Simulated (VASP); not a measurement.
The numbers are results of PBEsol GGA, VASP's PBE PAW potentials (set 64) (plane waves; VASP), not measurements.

The input files of a VASP run:

**INCAR**
```
SYSTEM = HgS
PREC = Accurate
ENCUT = 520
EDIFF = 1E-6
NELM = 100
ALGO = Normal
LREAL = .FALSE.
LASPH = .TRUE.
ISMEAR = 0
SIGMA = 0.05
GGA = PS
LMAXMIX = 6
LWAVE = .FALSE.
LCHARG = .FALSE.
IBRION = 2
ISIF = 3
NSW = 60
EDIFFG = -0.01
```

File KPOINTS:
```
Automatic mesh
0
Gamma
7 7 7
0 0 0
```

**POSCAR**
```
HgS
1.0
  0.0000000000   2.9250000000   2.9250000000
  2.9250000000   0.0000000000   2.9250000000
  2.9250000000   2.9250000000   0.0000000000
Hg S
1 1
Cartesian
  0.0000000000   0.0000000000   0.0000000000
  1.4625000000   1.4625000000   1.4625000000
```

POTCAR, in this order: Hg S (PBE.64 set). Program: vasp_std.

What VASP printed:

OSZICAR:
```
       N       E                     dE             d eps       ncg     rms          rms(c)
DAV:   1     0.119321440187E+03    0.11932E+03   -0.89930E+03   520   0.127E+03
DAV:   2    -0.677611146311E+00   -0.12000E+03   -0.11249E+03   575   0.289E+02
DAV:   3    -0.564765586321E+01   -0.49700E+01   -0.49452E+01   630   0.620E+01
DAV:   4    -0.568621037479E+01   -0.38555E-01   -0.38547E-01   580   0.562E+00
DAV:   5    -0.568678476678E+01   -0.57439E-03   -0.57439E-03   620   0.673E-01    0.110E+01
DAV:   6    -0.528721544187E+01    0.39957E+00   -0.86922E-01   775   0.150E+01    0.821E+00
DAV:   7    -0.527585977084E+01    0.11356E-01   -0.16812E-01   535   0.353E+00    0.349E+00
DAV:   8    -0.527235755237E+01    0.35022E-02   -0.21519E-02   575   0.218E+00    0.252E-01
DAV:   9    -0.527197173597E+01    0.38582E-03   -0.23747E-03   605   0.845E-01    0.682E-02
DAV:  10    -0.527199147846E+01   -0.19742E-04   -0.19152E-04   555   0.140E-01    0.620E-02
DAV:  11    -0.527199368581E+01   -0.22073E-05   -0.71178E-06   615   0.240E-02    0.488E-02
DAV:  12    -0.527199887952E+01   -0.51937E-05   -0.13833E-05   535   0.519E-02    0.183E-02
DAV:  13    -0.527199876591E+01    0.11361E-06   -0.30749E-06   585   0.136E-02
   1 F= -.52719988E+01 E0= -.52718863E+01  d E =-.527200E+01
       N       E                     dE             d eps       ncg     rms          rms(c)
DAV:   1    -0.539346013617E+01   -0.12146E+00   -0.24687E+00   530   0.210E+01    0.283E+00
DAV:   2    -0.528831429723E+01    0.10515E+00   -0.24385E-01   550   0.785E+00    0.111E+00
DAV:   3    -0.527648211724E+01    0.11832E-01   -0.33123E-02   555   0.213E+00    0.104E+00
DAV:   4    -0.527525387013E+01    0.12282E-02   -0.22866E-03   530   0.479E-01    0.165E-01
DAV:   5    -0.527508272784E+01    0.17114E-03   -0.68115E-04   645   0.433E-01    0.359E-02
DAV:   6    -0.527508657626E+01   -0.38484E-05   -0.80675E-05   540   0.111E-01    0.234E-02
DAV:   7    -0.527508873723E+01   -0.21610E-05   -0.24466E-06   494   0.145E-02    0.107E-02
DAV:   8    -0.527508828790E+01    0.44933E-06   -0.30315E-06   545   0.281E-02
   2 F= -.52750883E+01 E0= -.52749759E+01  d E =-.308952E-02
       N       E                     dE             d eps       ncg     rms          rms(c)
DAV:   1    -0.528576436741E+01   -0.10676E-01   -0.20655E-01   530   0.601E+00    0.752E-01
DAV:   2    -0.527670546601E+01    0.90589E-02   -0.21536E-02   550   0.239E+00    0.287E-01
DAV:   3    -0.527576547693E+01    0.93999E-03   -0.30090E-03   555   0.624E-01    0.272E-01
DAV:   4    -0.527570114004E+01    0.64337E-04   -0.20555E-04   535   0.170E-01    0.313E-02
DAV:   5    -0.527569087451E+01    0.10266E-04   -0.68726E-05   635   0.138E-01    0.193E-02
DAV:   6    -0.527569191061E+01   -0.10361E-05   -0.77614E-06   555   0.371E-02    0.707E-03
DAV:   7    -0.527569213217E+01   -0.22155E-06   -0.13248E-07   260   0.325E-03
   3 F= -.52756921E+01 E0= -.52755797E+01  d E =-.369337E-02
```

File OUTCAR:
```
------------------------ aborting loop because EDIFF is reached ----------------------------------------
  FORCE on cell =-STRESS in cart. coord.  units (eV):
  Direction    XX          YY          ZZ          XY          YZ          ZX
  --------------------------------------------------------------------------------------
  Total        0.0061599      0.0061599      0.0061599      0.0000000      0.0000000      0.0000000
  in kB        0.1933794      0.1933794      0.1933794      0.0000000      0.0000000      0.0000000
  external PRESSURE =       0.1933794 kB  Pullay stress =       0.0000000 kB
  volume of cell :       51.04
      direct lattice vectors                 reciprocal lattice vectors
     0.000000000  2.944062268  2.944062268    -0.169833364  0.169833364  0.169833364
     2.944062268 -0.000000000  2.944062268     0.169833364 -0.169833364  0.169833364
     2.944062268  2.944062268  0.000000000     0.169833364  0.169833364 -0.169833364
  FREE ENERGIE OF THE ION-ELECTRON SYSTEM (eV)
  ---------------------------------------------------
  free  energy   TOTEN  =        -5.2756921322 eV

  energy  without entropy=       -5.2754672599  energy(sigma->0) =       -5.27557970

 reached required accuracy - stopping structural energy minimisation
```
(Selected blocks of OUTCAR.)

CONTCAR:
```
HgS
   1.00000000000000
     0.0000000000000000    2.9440622676388464    2.9440622676388464
     2.9440622676388464   -0.0000000000000000    2.9440622676388464
     2.9440622676388464    2.9440622676388464    0.0000000000000000
  Hg              S
     1     1
Direct
     0.0000000000000000    0.0000000000000000    0.0000000000000000
     0.2500000000000000    0.2500000000000000    0.2500000000000000
```

The compound is HgS in the zinc blende structure, metacinnabar; cinnabar is the stable form. This run relaxes it. Symmetry was kept, so distortions that lower it aren't found.
